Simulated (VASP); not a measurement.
Data:

```cif
data_SnTe
_chemical_formula_sum 'Sn1 Te1'
_space_group_name_H-M_alt 'P 1'
_space_group_IT_number 1
_cell_length_a 4.52863
_cell_length_b 4.52863
_cell_length_c 4.52863
_cell_angle_alpha 60.000
_cell_angle_beta 60.000
_cell_angle_gamma 60.000
loop_
_space_group_symop_operation_xyz
  'x, y, z'
loop_
_atom_site_label
_atom_site_type_symbol
_atom_site_fract_x
_atom_site_fract_y
_atom_site_fract_z
_atom_site_occupancy
Sn1 Sn 0.00000 0.00000 0.00000 1
Te1 Te 0.50000 0.50000 0.50000 1
```

These are PBE GGA, VASP's PBE PAW potentials (set 64) (plane waves; VASP) values and carry that method's errors. Numerical set-up: 480 eV cut-off, 8×8×8 Γ-centred mesh, Gaussian smearing of 0.050 eV, potentials Sn_d Te.

Each relaxation starts from this cell, which is itself under 0.12 GPa; other phases were not tried. The cell above is the primitive one of the rock salt structure (Fm-3m), while the relaxed cells are given as conventional cubic cells. The gaps leave out spin–orbit coupling, which matters in SnTe, and are those at the L point. Between the mesh's points the bands may come closer or cross, so a larger gap on the mesh need not mean a larger true gap.

The cell is relaxed at 1 GPa. What happens?

The volume per atom goes from 32.84 to 32.15 Å³ (-2.1 %), and the cell becomes a = 6.3595 Å, b = 6.3595 Å, c = 6.3595 Å, α = 90.00°, β = 90.00°, γ = 90.00°, space group Fm-3m. The gap on the mesh goes from 0.04 to 0.02 eV.

The cell is relaxed at 5 GPa. What happens?

The volume per atom goes from 32.84 to 29.81 Å³ (-9.2 %), and the cell becomes a = 6.2012 Å, b = 6.2012 Å, c = 6.2012 Å, α = 90.00°, β = 90.00°, γ = 90.00°, space group Fm-3m. The gap on the mesh goes from 0.04 to 0.25 eV.

Failed runs are left out, and for metals the shear rows, which the mesh's noise covers.

The compound is SnTe in the rock salt structure, which distorts at low temperature.
